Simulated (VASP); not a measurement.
These are PW91 GGA, VASP's PBE PAW potentials (set 64) (plane waves; VASP) values and carry that method's errors.

A VASP calculation is set up with these files.

### INCAR
```
! general
SYSTEM  = MoS2
PREC    = Accurate
ENCUT   = 520
LREAL   = .False.
LASPH   = .True.

! electronic loop
EDIFF   = 1E-6
NELM    = 100
ALGO    = Normal
LMAXMIX = 4

! smearing
ISMEAR  = 0
SIGMA   = 0.05

! functional
GGA     = 91

! ions
IBRION  = 2
NSW     = 60
ISIF    = 3
EDIFFG  = -0.02

! output
LWAVE   = .False.
LCHARG  = .False.
```

**KPOINTS**
```
Automatic mesh
0
gamma
  7 7 2
```

File POSCAR:
```
MoS2
1
    1.5948315016    -2.7623289071    -0.0000000000
    1.5948315016     2.7623289071    -0.0000000000
   -0.0000000000    -0.0000000000    13.4847285296
Mo S
2 4
Direct
  0.3333330000   0.6666670000   0.2500000000
  0.6666670000   0.3333330000   0.7500000000
  0.3333330000   0.6666670000   0.8659393132
  0.6666670000   0.3333330000   0.3659393132
  0.6666670000   0.3333330000   0.1340606868
  0.3333330000   0.6666670000   0.6340606868
```

POTCAR, in this order: Mo_sv S (PBE.64 set). Program: vasp_std.

The run wrote:

### OSZICAR
```
...
DAV:   5    -0.437005559101E+02    0.15109E-04   -0.29678E-04  1291   0.936E-02    0.100E-01
DAV:   6    -0.437005451789E+02    0.10731E-04   -0.15517E-04  1235   0.659E-02    0.176E-02
DAV:   7    -0.437005412977E+02    0.38812E-05   -0.58647E-05  1118   0.394E-02    0.825E-03
DAV:   8    -0.437005428432E+02   -0.15455E-05   -0.40322E-06   991   0.110E-02    0.535E-03
DAV:   9    -0.437005435723E+02   -0.72904E-06   -0.96447E-07   659   0.520E-03
  19 F= -.43700544E+02 E0= -.43700544E+02  d E =-.112718E-02
       N       E                     dE             d eps       ncg     rms          rms(c)
DAV:   1    -0.437207679982E+02   -0.20225E-01   -0.67445E-01  1050   0.551E+00    0.119E+00
DAV:   2    -0.437059207132E+02    0.14847E-01   -0.14136E-01  1155   0.232E+00    0.707E-01
DAV:   3    -0.437015733602E+02    0.43474E-02   -0.16699E-02  1140   0.632E-01    0.197E-01
DAV:   4    -0.437007593230E+02    0.81404E-03   -0.37130E-03  1062   0.307E-01    0.134E-01
DAV:   5    -0.437007378932E+02    0.21430E-04   -0.22403E-04  1300   0.836E-02    0.899E-02
DAV:   6    -0.437007151988E+02    0.22694E-04   -0.10033E-04  1250   0.547E-02    0.205E-02
DAV:   7    -0.437007059372E+02    0.92615E-05   -0.43663E-05  1118   0.319E-02    0.854E-03
DAV:   8    -0.437007074471E+02   -0.15099E-05   -0.27065E-06   910   0.872E-03    0.399E-03
DAV:   9    -0.437007075699E+02   -0.12278E-06   -0.99565E-07   705   0.566E-03
  20 F= -.43700708E+02 E0= -.43700708E+02  d E =-.129118E-02
       N       E                     dE             d eps       ncg     rms          rms(c)
DAV:   1    -0.437008100895E+02   -0.10264E-03   -0.34320E-03  1056   0.393E-01    0.841E-02
DAV:   2    -0.437007357612E+02    0.74328E-04   -0.70129E-04  1162   0.163E-01    0.500E-02
DAV:   3    -0.437007141281E+02    0.21633E-04   -0.82206E-05  1147   0.442E-02    0.140E-02
DAV:   4    -0.437007097471E+02    0.43810E-05   -0.18725E-05  1104   0.221E-02    0.966E-03
DAV:   5    -0.437007090029E+02    0.74421E-06   -0.92711E-07   657   0.588E-03
  21 F= -.43700709E+02 E0= -.43700709E+02  d E =-.129262E-02
       N       E                     dE             d eps       ncg     rms          rms(c)
DAV:   1    -0.437016034898E+02   -0.89374E-03   -0.37194E-02  1013   0.118E+00    0.229E-01
DAV:   2    -0.437010162543E+02    0.58724E-03   -0.55998E-03  1148   0.456E-01    0.147E-01
DAV:   3    -0.437008593831E+02    0.15687E-03   -0.54678E-04  1079   0.120E-01    0.500E-02
DAV:   4    -0.437008192239E+02    0.40159E-04   -0.18591E-04  1092   0.654E-02    0.289E-02
DAV:   5    -0.437008207413E+02   -0.15173E-05   -0.85411E-06  1093   0.163E-02    0.175E-02
DAV:   6    -0.437008217925E+02   -0.10512E-05   -0.31026E-06   826   0.106E-02    0.513E-03
DAV:   7    -0.437008222214E+02   -0.42891E-06   -0.16860E-06   568   0.665E-03
  22 F= -.43700822E+02 E0= -.43700822E+02  d E =-.113218E-03
       N       E                     dE             d eps       ncg     rms          rms(c)
DAV:   1    -0.437082338848E+02   -0.74121E-02   -0.33488E-01  1013   0.354E+00    0.680E-01
DAV:   2    -0.437028928738E+02    0.53410E-02   -0.50215E-02  1148   0.137E+00    0.439E-01
DAV:   3    -0.437014905474E+02    0.14023E-02   -0.48597E-03  1087   0.358E-01    0.149E-01
DAV:   4    -0.437011254917E+02    0.36506E-03   -0.16428E-03  1091   0.195E-01    0.874E-02
DAV:   5    -0.437011294416E+02   -0.39499E-05   -0.80357E-05  1349   0.497E-02    0.523E-02
DAV:   6    -0.437011301899E+02   -0.74831E-06   -0.31453E-05  1258   0.318E-02    0.139E-02
DAV:   7    -0.437011297215E+02    0.46837E-06   -0.17194E-05   990   0.193E-02    0.602E-03
DAV:   8    -0.437011299444E+02   -0.22284E-06   -0.15299E-06   677   0.743E-03
  23 F= -.43701130E+02 E0= -.43701130E+02  d E =-.420941E-03
       N       E                     dE             d eps       ncg     rms          rms(c)
DAV:   1    -0.437302789365E+02   -0.29149E-01   -0.13470E+00  1013   0.709E+00    0.135E+00
DAV:   2    -0.437086644096E+02    0.21615E-01   -0.20014E-01  1148   0.272E+00    0.872E-01
DAV:   3    -0.437031080293E+02    0.55564E-02   -0.19263E-02  1095   0.712E-01    0.294E-01
DAV:   4    -0.437016645278E+02    0.14435E-02   -0.63540E-03  1091   0.386E-01    0.174E-01
DAV:   5    -0.437016665920E+02   -0.20642E-05   -0.32857E-04  1293   0.100E-01    0.104E-01
DAV:   6    -0.437016604546E+02    0.61374E-05   -0.13147E-04  1273   0.643E-02    0.257E-02
DAV:   7    -0.437016544111E+02    0.60435E-05   -0.68628E-05  1118   0.389E-02    0.105E-02
DAV:   8    -0.437016557957E+02   -0.13846E-05   -0.63436E-06  1043   0.128E-02    0.593E-03
DAV:   9    -0.437016573866E+02   -0.15909E-05   -0.26208E-06   831   0.876E-03    0.141E-03
DAV:  10    -0.437016573035E+02    0.83111E-07   -0.17172E-07   559   0.286E-03
  24 F= -.43701657E+02 E0= -.43701657E+02  d E =-.948301E-03
       N       E                     dE             d eps       ncg     rms          rms(c)
DAV:   1    -0.438185271049E+02   -0.11687E+00   -0.54496E+00  1020   0.143E+01    0.265E+00
DAV:   2    -0.437296195365E+02    0.88908E-01   -0.80091E-01  1155   0.542E+00    0.173E+00
DAV:   3    -0.437077065219E+02    0.21913E-01   -0.76354E-02  1102   0.142E+00    0.576E-01
DAV:   4    -0.437021628468E+02    0.55437E-02   -0.23324E-02  1091   0.749E-01    0.351E-01
DAV:   5    -0.437020769288E+02    0.85918E-04   -0.14738E-03  1340   0.213E-01    0.210E-01
DAV:   6    -0.437020338242E+02    0.43105E-04   -0.60148E-04  1296   0.133E-01    0.477E-02
DAV:   7    -0.437020049154E+02    0.28909E-04   -0.26637E-04  1118   0.790E-02    0.173E-02
DAV:   8    -0.437020118527E+02   -0.69373E-05   -0.27240E-05  1059   0.270E-02    0.127E-02
DAV:   9    -0.437020162574E+02   -0.44047E-05   -0.95494E-06  1106   0.159E-02    0.272E-03
DAV:  10    -0.437020161845E+02    0.72906E-07   -0.71298E-07   770   0.538E-03
  25 F= -.43702016E+02 E0= -.43702016E+02  d E =-.130718E-02
       N       E                     dE             d eps       ncg     rms          rms(c)
DAV:   1    -0.437270884746E+02   -0.25072E-01   -0.96896E-01  1049   0.636E+00    0.131E+00
DAV:   2    -0.437082886713E+02    0.18800E-01   -0.17644E-01  1162   0.259E+00    0.793E-01
DAV:   3    -0.437032438882E+02    0.50448E-02   -0.19258E-02  1170   0.677E-01    0.239E-01
DAV:   4    -0.437022945658E+02    0.94932E-03   -0.44105E-03  1069   0.346E-01    0.172E-01
DAV:   5    -0.437023079051E+02   -0.13339E-04   -0.24489E-04  1412   0.840E-02    0.100E-01
DAV:   6    -0.437023030190E+02    0.48861E-05   -0.17458E-04  1265   0.648E-02    0.172E-02
DAV:   7    -0.437023010065E+02    0.20125E-05   -0.56094E-05  1111   0.404E-02    0.698E-03
DAV:   8    -0.437023026204E+02   -0.16140E-05   -0.33846E-06   993   0.105E-02    0.532E-03
DAV:   9    -0.437023033091E+02   -0.68864E-06   -0.87641E-07   687   0.484E-03
  26 F= -.43702303E+02 E0= -.43702303E+02  d E =-.287125E-03
       N       E                     dE             d eps       ncg     rms          rms(c)
DAV:   1    -0.438430323865E+02   -0.14073E+00   -0.54774E+00  1078   0.151E+01    0.308E+00
DAV:   2    -0.437351987959E+02    0.10783E+00   -0.98100E-01  1162   0.607E+00    0.185E+00
DAV:   3    -0.437077534702E+02    0.27445E-01   -0.10571E-01  1154   0.159E+00    0.553E-01
DAV:   4    -0.437026446885E+02    0.51088E-02   -0.23826E-02  1076   0.816E-01    0.408E-01
DAV:   5    -0.437026484141E+02   -0.37257E-05   -0.14193E-03  1396   0.204E-01    0.233E-01
DAV:   6    -0.437025933276E+02    0.55087E-04   -0.98414E-04  1272   0.150E-01    0.397E-02
DAV:   7    -0.437025692865E+02    0.24041E-04   -0.31269E-04  1113   0.976E-02    0.137E-02
DAV:   8    -0.437025780684E+02   -0.87819E-05   -0.22847E-05  1032   0.267E-02    0.160E-02
DAV:   9    -0.437025798915E+02   -0.18231E-05   -0.63107E-06  1088   0.113E-02    0.325E-03
DAV:  10    -0.437025801077E+02   -0.21628E-06   -0.50505E-07   700   0.482E-03
  27 F= -.43702580E+02 E0= -.43702580E+02  d E =-.563923E-03
```

### OUTCAR
```
------------------------ aborting loop because EDIFF is reached ----------------------------------------
  FORCE on cell =-STRESS in cart. coord.  units (eV):
  Direction    XX          YY          ZZ          XY          YZ          ZX
  --------------------------------------------------------------------------------------
  Total        0.0441855      0.0441854      0.1139309      0.0000000      0.0000000      0.0000000
  in kB        0.5505727      0.5505726      1.4196354      0.0000000      0.0000000      0.0000000
  external PRESSURE =       0.8402603 kB  Pullay stress =       0.0000000 kB
  volume of cell :      128.58
      direct lattice vectors                 reciprocal lattice vectors
     1.595289611 -2.763122376  0.000000000     0.313422714 -0.180954707  0.000000000
     1.595289611  2.763122376  0.000000000     0.313422714  0.180954707  0.000000000
    -0.000000000  0.000000000 14.584971285    -0.000000000 -0.000000000  0.068563728
 POSITION                                       TOTAL-FORCE (eV/Angst)
 -----------------------------------------------------------------------------------
      1.59529      0.92104      3.64624         0.000000     -0.000000     -0.000000
      1.59529     -0.92104     10.93873        -0.000000      0.000000     -0.000000
      1.59529      0.92104     12.50009         0.000000     -0.000000      0.018744
      1.59529     -0.92104      5.20760        -0.000000      0.000000      0.018744
      1.59529     -0.92104      2.08488        -0.000000      0.000000     -0.018744
      1.59529      0.92104      9.37737         0.000000     -0.000000     -0.018744
 -----------------------------------------------------------------------------------
    total drift:                               -0.000000      0.001703     -0.000028
  FREE ENERGIE OF THE ION-ELECTRON SYSTEM (eV)
  ---------------------------------------------------
  free  energy   TOTEN  =       -43.7025801077 eV

  energy  without entropy=      -43.7025801077  energy(sigma->0) =      -43.70258011

 reached required accuracy - stopping structural energy minimisation
```
(Selected blocks of OUTCAR.)

### CONTCAR
```
MoS2
   1.00000000000000
     1.5952896110184722   -2.7631223757108820    0.0000000000000000
     1.5952896110184722    2.7631223757108820    0.0000000000000000
    -0.0000000000000000    0.0000000000000000   14.5849712853176143
  Mo              S
     2     4
Direct
     0.3333330000000032    0.6666669999999968    0.2500000000000000
     0.6666669999999968    0.3333330000000032    0.7500000000000000
     0.3333330000000032    0.6666669999999968    0.8570526184368701
     0.6666669999999968    0.3333330000000032    0.3570526184368699
     0.6666669999999968    0.3333330000000032    0.1429473815631300
     0.3333330000000032    0.6666669999999968    0.6429473815631299
```

**OUTCAR**
```
 val. band max:        4.9039030941   @ k =   0.0000   0.0000   0.0000

 cond. band min:       6.5215991226   @ k =   0.1429   0.1429   0.0000


 Fermi energy:         5.3117720193

 k-point     1 :       0.0000    0.0000    0.0000
  band No.  band energies     occupation
      1     -56.0251      2.00000
      2     -56.0251      2.00000
      3     -30.2815      2.00000
      4     -30.2815      2.00000
      5     -30.0859      2.00000
      6     -30.0859      2.00000
      7     -30.0859      2.00000
      8     -30.0859      2.00000
      9      -9.3689      2.00000
     10      -9.3435      2.00000
     11      -8.0870      2.00000
     12      -8.0410      2.00000
     13      -1.0016      2.00000
     14      -0.8034      2.00000
     15       2.0525      2.00000
     16       2.0525      2.00000
     17       2.0532      2.00000
     18       2.0532      2.00000
     19       2.6031      2.00000
     20       3.1478      2.00000
     21       3.1479      2.00000
     22       3.1505      2.00000
     23       3.1506      2.00000
     24       3.2569      2.00000
     25       4.4786      2.00000
     26       4.9039      2.00000
     27       7.4009      0.00000
     28       7.4010      0.00000
     29       7.4033      0.00000
     30       7.4034      0.00000
     31       7.6399      0.00000

 k-point     2 :       0.1429    0.0000    0.0000
  band No.  band energies     occupation
      1     -56.0182      2.00000
      2     -56.0181      2.00000
      3     -30.2679      2.00000
      4     -30.2678      2.00000
      5     -30.1558      2.00000
      6     -30.1558      2.00000
      7     -30.1019      2.00000
      8     -30.1019      2.00000
      9      -9.0794      2.00000
     10      -9.0545      2.00000
     11      -7.9665      2.00000
     12      -7.9251      2.00000
     13      -0.6845      2.00000
     14      -0.4916      2.00000
     15       1.4706      2.00000
     16       1.4759      2.00000
     17       1.8327      2.00000
...
```

Energy and stress use the plane-wave basis of the starting cell. Without a dispersion term in the relaxation, distances and binding between the weakly bound layers, chains or molecules are unreliable, and so is what depends on them.

The compound is MoS2 in the 2H layered structure. This run relaxes it. Symmetry was kept, so distortions that lower it aren't found. The band edges printed are those on the 7×7×2 mesh, which misses K and the points between its own, so the gap they give is too wide. The start is the result of an earlier pass.
